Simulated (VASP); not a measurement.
A convergence study with VASP on PbSe (rock salt): one setting is varied, all else stays as given below, so the limit is that of these other settings.

```yaml
crystal:
  lattice:
    - [0.00000, 3.06000, 3.06000]
    - [3.06000, 0.00000, 3.06000]
    - [3.06000, 3.06000, 0.00000]
  atoms:
    - { symbol: Pb, position: [0.00000, 0.00000, 0.00000] }
    - { symbol: Se, position: [0.50000, 0.50000, 0.50000] }
```

Level of theory: LDA (Ceperley-Alder, Perdew-Zunger), VASP's LDA PAW potentials (set 64) (plane waves; VASP). The tightest run used: 550 eV cut-off, 12×12×12 Monkhorst-Pack mesh, Gaussian smearing of 0.050 eV, potentials Pb_d Se.

Task: The settings run are 1×1×1 mesh; 2×2×2 mesh; 3×3×3 mesh; 4×4×4 mesh; 5×5×5 mesh; 6×6×6 mesh; 7×7×7 mesh; 8×8×8 mesh; 9×9×9 mesh; 10×10×10 mesh; 11×11×11 mesh; 12×12×12 mesh. From which on does the energy per atom stay within 0.01 eV/atom of the tightest run?

Result: From 4×4×4 mesh on: it is off by 0.0095 there and by no more than 0.01 in any finer run, while 3×3×3 mesh is off by 0.0636.
| setting | E (eV/atom) | pressure (GPa) | irreducible k-points | difference judged (eV/atom) |
|---|---|---|---|---|
| 1×1×1 mesh | -2.2309 | 19.58 | 1 | 2.4913 |
| 2×2×2 mesh | -5.0213 | -4.62 | 2 | 0.2991 |
| 3×3×3 mesh | -4.7858 | -2.96 | 4 | 0.0636 |
| 4×4×4 mesh | -4.7317 | -2.05 | 10 | 0.0095 |
| 5×5×5 mesh | -4.7298 | -2.15 | 10 | 0.0076 |
| 6×6×6 mesh | -4.7222 | -1.95 | 28 | 0.0000 |
| 7×7×7 mesh | -4.7240 | -2.03 | 20 | 0.0018 |
| 8×8×8 mesh | -4.7223 | -1.95 | 60 | 0.0001 |
| 9×9×9 mesh | -4.7229 | -1.98 | 35 | 0.0007 |
| 10×10×10 mesh | -4.7222 | -1.95 | 110 | 0.0000 |
| 11×11×11 mesh | -4.7225 | -1.96 | 56 | 0.0002 |
| 12×12×12 mesh | -4.7222 | -1.95 | 182 | 0.0000 |

The compound is PbSe in the rock salt structure. The cell was not relaxed at this level.
